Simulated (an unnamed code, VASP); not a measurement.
# Ni: VASP beside the unnamed code, part 2 of 2

Wanted: the spread between two codes on one cell, functional and k mesh.

VASP 6.6.1 and the unnamed code.

So far: The structure; VASP: relaxation of cell and atoms, PBEsol.

### 3. The unnamed code: relaxation of cell and atoms, PBEsol

Level of this step: the unnamed code beside VASP: Kohn-Sham DFT, plane waves, PBEsol (unnamed code).

The unnamed code runs on its default PAW (the set named soft_2) files.

The same cell, functional, mesh and smearing now go to the unnamed code, which takes its cutoff from its data sets.

Input file input.yaml:

```yaml
crystal:
  lattice:
    - [0.0, 1.7285596415, 1.7285596415]
    - [1.7285596415, 0.0, 1.7285596415]
    - [1.7285596415, 1.7285596415, 0.0]
  atoms:
    - { symbol: Ni, position: [0.0, 0.0, 0.0], spin: 1.0 }
hamiltonian:
  xc: pbesol
  pseudopotentials: { kind: paw }
magnetization:
  spin_polarized: true
kpoints:
  mp_grid: { grid: [16, 16, 16] }
scf:
  occupations: { method: methfessel_paxton, width: 0.15 }
relax:
  f_tol: 0.01
  max_steps: 60
  cell: { stress_tol: 0.05 }
output:
  forces: true
  stress: true
```

Launch:

```
dft run input.yaml --threads 4 --pin off --max-ram 9216MiB --backend cpu --events-out ev --progress --plain --runs-dir out
```

Numbers of over 12 decimals in the logs are rounded to 6 here.

Output:

```text
Engine: dft, aarch64-unknown-linux-gnu
Pseudopotentials: kind: paw
Pseudopotential: Ni, paw, valence charge 18, recommended cutoff 420 eV (normal), Ni.paw
Functional definition: PBEsol
  exchange = pbesol_x
  correlation = pbesol_c
Crystal: 1 atoms, lattice volume = 10.330 Å³
Basis set: ecut = 420 eV, 181 PW (Γ), exchange–correlation on 36×36×36 points (8 copies of the dense FFT grid, shifted against one another)
Bands: 14, of which v1, the nominal top of the filled ones, is band 9 counted from 1 (8 counted from 0)
Symmetry: 48 space group operations
Space group: Fm-3m (ITA 225), of the structure as read, at distance tolerance 2.2e-5 Å
Magnetic group: BNS 225.116 (UNI 1618), of the structure as read, at distance tolerance 2.2e-5 Å
k-points: 145 of 4096
Non-local potential: Ni, projectors of the file, l = 0: 3, l = 1: 2, l = 2: 3, l = 3: 1
PAW form: soft (Blöchl's): semilocal exchange-correlation on the pseudo side does not see the compensation charge
PAW frozen core: Ni, regenerated for the run's functional, and the local potential with it (the file was generated under x = pbe(κ = 0.804, μ = 0.219515), c = pbe(β = 0.066725))
PAW one-centre angular grid: Ni, 590 points (default); XC on 64 Gauss nodes
Initial density: superposition of atomic densities (chi_scale 0.1, normalization cell)
Starting moments: Σ|m| = 1 μB on 1 of 1 site
Initial wavefunctions: pseudopotential atomic-orbital guess
Functional: x = pbesol(κ = 0.804, μ = 0.123457), c = pbesol(β = 0.046)
SCF iter   1: F=—  HF=-5804.391926 eV  |F-HF|=—  |Δ(HF+E_count)|=         —  Δρ=8.61e-2 (↑5.76e-2 ↓8.61e-2)  dr2=1.24e0  dr2_m=2.32e-2  M=0.896 μB ∫|m|=0.960 μB  β_m=0.30  ethr=3.10e-3  ⟨swp⟩=5.0  Hψ=21096  notcnv=0
Mixer restart at iter 1: flushing history
preconditioner: auto → none  [metal: Δε(μ)=0.001 eV  Ē_g=16.446 eV  σ=0.150 eV  W_gap=0.00  n_scr=0 (ndim 8)  ℏωp=36.5 eV  f_vac=0.000  D(μ)=1.34/eV (n_scr^D=14)]
SCF iter   2: F=—  HF=-5804.033670 eV  |F-HF|=—  |Δ(HF+E_count)|=   3.58e-1  Δρ=4.59e-2 (↑4.59e-2 ↓4.57e-2)  dr2=3.92e-1  dr2_m=6.46e-3  M=0.825 μB ∫|m|=0.894 μB  β_m=0.25  ethr=3.10e-3  ⟨swp⟩=2.9  Hψ=9816  notcnv=0  defer=129
SCF iter   3: F=—  HF=-5804.220833 eV  |F-HF|=—  |Δ(HF+E_count)|=   1.87e-1  Δρ=1.57e-2 (↑1.50e-2 ↓1.57e-2)  dr2=2.58e-2  dr2_m=4.72e-3  M=0.829 μB ∫|m|=0.900 μB  β_m=0.58  ethr=2.18e-3  ⟨swp⟩=2.5  Hψ=6999  notcnv=0  defer=130
SCF iter   4: F=—  HF=-5804.856064 eV  |F-HF|=—  |Δ(HF+E_count)|=         —  Δρ=4.95e-2 (↑1.40e-2 ↓4.95e-2)  dr2=9.03e-2  dr2_m=8.90e-2  M=0.636 μB ∫|m|=0.715 μB  β_m=0.58  ethr=1.43e-4  ⟨swp⟩=2.3  Hψ=8179  notcnv=0  defer=136
Mixer restart at iter 4: flushing history
SCF iter   5: F=—  HF=-5804.994132 eV  |F-HF|=—  |Δ(HF+E_count)|=   1.38e-1  Δρ=3.46e-2 (↑3.46e-2 ↓9.16e-3)  dr2=9.00e-2  dr2_m=1.87e-2  M=0.631 μB ∫|m|=0.712 μB  β_m=0.54  ethr=1.43e-4  ⟨swp⟩=2.0  Hψ=9428  notcnv=0  defer=128
SCF iter   6: F=—  HF=-5804.985406 eV  |F-HF|=—  |Δ(HF+E_count)|=   8.73e-3  Δρ=3.80e-2 (↑1.09e-2 ↓3.80e-2)  dr2=1.30e-1  dr2_m=2.03e-2  M=0.597 μB ∫|m|=0.675 μB  β_m=0.27  ethr=1.43e-4  ⟨swp⟩=2.0  Hψ=8985  notcnv=0  defer=148
SCF iter   7: F=—  HF=-5804.978197 eV  |F-HF|=—  |Δ(HF+E_count)|=   7.21e-3  Δρ=6.56e-3 (↑6.08e-3 ↓6.56e-3)  dr2=1.59e-4  dr2_m=3.74e-3  M=0.598 μB ∫|m|=0.678 μB  β_m=0.55  ethr=1.43e-4  ⟨swp⟩=2.5  Hψ=8802  notcnv=0  defer=61
SCF iter   8: F=—  HF=-5804.983038 eV  |F-HF|=—  |Δ(HF+E_count)|=   4.84e-3  Δρ=6.34e-4 (↑6.34e-4 ↓5.84e-4)  dr2=2.25e-6  dr2_m=3.33e-5  M=0.591 μB ∫|m|=0.669 μB  β_m=0.78  ethr=8.82e-7  ⟨swp⟩=2.1  Hψ=7075  notcnv=0  defer=77
SCF iter   9: F=—  HF=-5804.983032 eV  |F-HF|=—  |Δ(HF+E_count)|=   6.32e-6  Δρ=6.60e-4 (↑1.30e-4 ↓6.60e-4)  dr2=1.98e-5  dr2_m=1.37e-5  M=0.591 μB ∫|m|=0.669 μB  β_m=0.89  ethr=1.25e-8  ⟨swp⟩=2.0  Hψ=6741  notcnv=0  defer=74
SCF iter  10: F=—  HF=-5804.973870 eV  |F-HF|=—  |Δ(HF+E_count)|=         —  Δρ=8.84e-4 (↑6.00e-4 ↓8.84e-4)  dr2=4.15e-6  dr2_m=4.61e-5  M=0.587 μB ∫|m|=0.666 μB  β_m=0.89  ethr=1.25e-8  ⟨swp⟩=2.2  Hψ=6710  notcnv=0  defer=75
Mixer restart at iter 10: flushing history
iteration 10: the input's own smearing fills from here on; a Gaussian of 0.15 eV has filled iterations ahead of it
SCF iter  11: F=—  HF=-5804.973883 eV  |F-HF|=—  |Δ(HF+E_count)|=   1.29e-5  S|Δr|=    0.00e0  Δρ=2.55e-4 (↑2.55e-4 ↓1.98e-4)  dr2=1.08e-6  dr2_m=4.18e-6  M=0.586 μB ∫|m|=0.665 μB  β_m=0.94  ethr=1.25e-8  ⟨swp⟩=2.2  Hψ=5607  notcnv=0  defer=75
SCF iter  12: F=—  HF=-5804.973890 eV  |F-HF|=—  |Δ(HF+E_count)|=   6.82e-6  S|Δr|=    0.00e0  Δρ=4.24e-4 (↑2.66e-4 ↓4.24e-4)  dr2=2.61e-5  dr2_m=6.92e-7  M=0.586 μB ∫|m|=0.665 μB  β_m=0.94  ethr=5.98e-9  ⟨swp⟩=2.0  Hψ=6663  notcnv=0  defer=75
SCF iter  13: F=—  HF=-5804.973884 eV  |F-HF|=—  |Δ(HF+E_count)|=   5.34e-6  S|Δr|=    0.00e0  Δρ=1.02e-4 (↑4.23e-5 ↓1.02e-4)  dr2=1.12e-6  dr2_m=9.41e-8  M=0.586 μB ∫|m|=0.665 μB  β_m=0.97  ethr=5.98e-9  ⟨swp⟩=2.0  Hψ=6631  notcnv=0  defer=75
SCF iter  14: F=—  HF=-5804.973884 eV  |F-HF|=—  |Δ(HF+E_count)|=   2.08e-7  S|Δr|=    0.00e0  Δρ=2.10e-5 (↑7.32e-6 ↓2.10e-5)  dr2=4.32e-8  dr2_m=4.90e-9  M=0.586 μB ∫|m|=0.665 μB  β_m=0.99  ethr=5.56e-10  ⟨swp⟩=3.0  Hψ=14451  notcnv=0
SCF iter  15: F=-5804.973884 eV  HF=-5804.973884 eV  |F-HF|=2.70e-10  |Δ(HF+E_count)|=   8.52e-9  S|Δr|=    0.00e0  Δρ=1.59e-6 (↑6.94e-7 ↓1.59e-6)  dr2=2.88e-10  dr2_m=2.39e-11  M=0.586 μB ∫|m|=0.665 μB  ethr=2.40e-10  ⟨swp⟩=3.1  Hψ=10619  notcnv=0
SCF 1 converged in 15 iterations: F = -5804.973884 eV  dr2 = 2.88e-10
  greatest PAW one-centre occupation: 1.001 electrons in one spin orbital (limit 2), on the Ni atom at site 0 (counted from 0), in its partial waves of l = 1
relax step   1: F+E_penalty+E_count = -5804.97388408 eV  Δ(F+E_penalty+E_count) = +0.000e0 eV  max|allowed force component| = 0.000e0 eV/Å  Δτ_max = 0.0000 Å  P = +0.805 GPa  Ω = 10.330 Å³  (15 SCF iters, dr2 threshold 1.00e-7 eV, accepted)
[...]
relax step   2: F+E_penalty+E_count = -5804.97394278 eV  Δ(F+E_penalty+E_count) = -5.870e-5 eV  max|allowed force component| = 0.000e0 eV/Å  Δτ_max = 0.0000 Å  P = +0.419 GPa  Ω = 10.347 Å³  energy of the carried Pulay correction = -5.996e-6 eV  (5 SCF iters, dr2 threshold 1.00e-7 eV, accepted)
[...]
relax step   3: F+E_penalty+E_count = -5804.97396059 eV  Δ(F+E_penalty+E_count) = -1.781e-5 eV  max|allowed force component| = 0.000e0 eV/Å  Δτ_max = 0.0000 Å  P = +0.003 GPa  Ω = 10.365 Å³  energy of the carried Pulay correction = -1.253e-5 eV  (5 SCF iters, dr2 threshold 1.00e-7 eV, accepted)
[...]
relax step   4: F+E_penalty+E_count = -5804.97397148 eV  Δ(F+E_penalty+E_count) = -1.088e-5 eV  max|allowed force component| = 0.000e0 eV/Å  Δτ_max = 0.0000 Å  P = +0.003 GPa  Ω = 10.365 Å³  stress off target by 2.85e-3 GPa  SCF on the basis re-selected at this cell (its energy is not comparable with the rows above)  (5 SCF iters)
basis re-selected at this cell: Δ(F+E_penalty+E_count) = -1.088e-5 eV, ΔP = -0.000 GPa vs the last step (what re-selecting the basis moved, of the pressure what is left beyond the Pulay correction that the steps carried, after the strain that the cell walked since its last selection, with what the two solves' SCF thresholds leave and, on support functions, any second-order correction that the steps lacked; it is no measure of the basis error at this ecutwfc). This SCF's stress stands 2.85e-3 GPa from its target on what of the cell is left free (relax.cell.stress_tol is 5.00e-2 GPa) and its largest allowed force component is 0.00e0 eV/Å (relax.f_tol is 1.00e-2 eV/Å): [rest of the remark cut]
SCF converged after 5 iterations
Stability not checked: this state was not tested for a lower state beside it, because cold or Methfessel-Paxton smearing, or corrected tetrahedra, fill the levels in a way that the test cannot read (fill_not_monotonic; see scf.lower_state_search)
Magnetization: 0.5865 μB (9.2932 up, 8.7068 down)
Absolute magnetization: 0.6663 μB (∫|ρ↑−ρ↓|, with the PAW one-centre terms)
Spin contamination: 0.0052 ħ² per cell (⟨S²⟩ above its minimum at these occupations)
Per-site moments (μB) at R_I (Å): [(0.620561, 1.009530)]
Free energy (F): -5804.973971 eV
Harris-Foulkes:  -5804.973971 eV  (|F-HF|=4.55e-12)
Internal energy: -5804.974532 eV  (E = F + TS)
E sigma→0 (E₀):  -5804.974111 eV
Entropy (-TS):   0.000560 eV (0.560 meV/atom)
Fermi energy:    19.140368 eV
--- Per-component energies (eV) ---
  E_band       = -267.574189
  E_kinetic    = 283.307729
  E_local      = -3355.295537  (includes V_loc(G=0)·N_el)
  E_nonlocal   = 635.845029
  E_hartree    = 1400.231313
  E_xc         = -84.919826
  E_vxc        = -109.916035  (∫ρ·V_xc dr)
  E_paw        = -1594.167092  (= ΣΔE_a)
  E_vpaw       = -521.978378  (= ΣTr[D̂ρ^β])
  E_aug_tail   = 0.000475  (compensation charges beyond the density's cutoff)
  E_ewald      = -3090.173911
  E_core_change = 0.197289  (= ΣΔE_core)
  E_smearing   = 0.000560  (= −TS)
  E_closure    = 0.000000  (closes the sum)
  Σ components = -5804.973971   (vs F -5804.973971, Δ=0.00e0)
--- Forces (eV/Å), atoms counted from 1 ---
  atom   1  Ni    -0.00000000     0.00000000    -0.00000000
  max |Σ_I F_I| component: 9.86e-31 eV/Å
--- Stress (GPa, compression-positive) ---
        0.002854      -0.000000      -0.000000
       -0.000000       0.002854      -0.000000
       -0.000000      -0.000000       0.002854
  P = ⅓ Tr σ = 0.0029 GPa (0.029 kbar)
--- Relaxed structure (3 steps of the walk, 3 accepted, 1 SCFs on fresh bases) ---
  F+E_penalty+E_count = -5804.97397148 eV   max|allowed force component| = 0.000e0 eV/Å   (the final SCF, on the basis selected at the relaxed cell)
  cell:  # Å, volume = 10.3650 Å³
    - [0, 1.730534, 1.730534]
    - [1.730534, 0, 1.730534]
    - [1.730534, 1.730534, 0]
  atoms:
    - { symbol: Ni, position: [0.0, 0.0, 0.0] }
```

Wall time 4.5 s (4 threads of Arm Neoverse V2, shared host); peak memory 0.29 GiB; 12 s of CPU time.

### 4. Comparison

Known differences besides the PAW data sets themselves: both relaxations stop at a tolerance, which leaves soft axes loose, and VASP keeps its plane-wave basis; the data sets hold 18 valence electrons in the unnamed code (default PAW (the set named soft_2) files) and 10 in VASP; the cutoff is 420 eV in the unnamed code and 360 eV in VASP; the unnamed code makes its cores anew for this functional, VASP keeps those of its PBE data sets; VASP leaves aspherical gradient terms in its spheres out (LASPH is not set), the unnamed code keeps them; the unnamed code adds a Pulay correction to the stress that steers its cell, VASP none; site moments are counted in spheres of each program's own size. Total energies have different zeros and are not compared.

Both answers:

| quantity | unnamed code | VASP | difference |
| --- | --- | --- | --- |
| volume (Å³) | 10.37 | 10.33 | +0.34 % |
| edge a after relaxation, in the typed setting (Å) | 2.447 | 2.445 | +0.11 % |
| total moment (μB) | 0.59 | 0.58 | 0.00 |
| moment on Ni1 (μB) | 0.62 | 0.59 | +0.03 |

The walks stopped with 0.00 GPa left in the unnamed code and 0.22 GPa in VASP; each walk ends within a tolerance, so the volume difference is uncertain by about these residues over the bulk modulus, most in soft cells.

### 5. What came out

| Item | Value |
| --- | --- |
| difference in volume (relaxation of cell and atoms, PBEsol) | 0.34 % |

In words: The difference in volume is 0.34 % (relaxation of cell and atoms, PBEsol), within the 1.2 % picked in this series as the mark of a large difference, as far as the stopping tolerances let one tell. Differences of this kind measure data sets and numerical settings, not the functional's error against experiment.

[Lines on the potential files, build, host, timing and source positions are cut from VASP's logs without a mark.]

[Logs are printed without paths, hosts, clocks, repeated set-up lines and the standing remarks that a program may print on its own settings, such as how far it seeks lower states.]

[Hosts, paths, dates, database ids (printed as entryN), source tags and the programs' standing remarks are cut or masked in the printed files.]
